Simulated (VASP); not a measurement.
All values below come from PBE GGA, VASP's PBE PAW potentials (set 64) (plane waves; VASP 6.6.1).

VASP ran on this input.

INCAR:
```
# general
SYSTEM  = AlSb
PREC    = Accurate
ENCUT   = 520   # plane-wave cut-off (eV)
LREAL   = .False.
LASPH   = .True.   # aspherical one-centre terms

# electronic loop
EDIFF   = 1E-6   # SCF stop (eV)
NELM    = 100   # most electronic steps
ALGO    = Normal   # blocked Davidson
LMAXMIX = 4   # l cut-off of mixed one-centre charges

# smearing
ISMEAR  = 0
SIGMA   = 0.05   # width (eV)

# functional
GGA     = PE

# output
LWAVE   = .False.
LCHARG  = .True.
```

File POSCAR:
```
AlSb
1
    0.0000000000     3.1159988106     3.1159988106
    3.1159988106     0.0000000000     3.1159988106
    3.1159988106     3.1159988106     0.0000000000
Al Sb
1 1
Direct
  0.0000000000   0.0000000000   0.0000000000
  0.2500000000   0.2500000000   0.2500000000
```

### KPOINTS
```
Automatic mesh
0
Gamma
7 7 7
0 0 0
```

POTCAR, in this order: Al Sb (PBE.64 set). Program: vasp_std.

Unless said otherwise, spin-orbit coupling is left out, though it shifts the bands of the heavy elements here.

Problem. Estimate the energy per atom (σ→0), band gap (on the k-mesh).

Solution. 
```json
{
  "energy per atom (σ→0)": "-4.105 eV/atom",
  "band gap (on the k-mesh)": "1.26 eV"
}
```

**OSZICAR**
```
...
DAV:   6    -0.822651373284E+01    0.59759E-01   -0.91316E-02   368   0.144E+00    0.203E+00
DAV:   7    -0.820855216459E+01    0.17962E-01   -0.84065E-02   368   0.156E+00    0.402E-01
DAV:   8    -0.820933089892E+01   -0.77873E-03   -0.65939E-03   336   0.468E-01    0.948E-02
DAV:   9    -0.820966610883E+01   -0.33521E-03   -0.55438E-04   408   0.158E-01    0.302E-02
DAV:  10    -0.820969473690E+01   -0.28628E-04   -0.28666E-05   456   0.318E-02    0.163E-02
DAV:  11    -0.820972499833E+01   -0.30261E-04   -0.55969E-05   344   0.497E-02    0.371E-03
DAV:  12    -0.820972545636E+01   -0.45803E-06   -0.57018E-07   448   0.566E-03
   1 F= -.82097255E+01 E0= -.82097255E+01  d E =-.136776E-10
```

The compound is AlSb in the zinc blende structure. It was relaxed first.
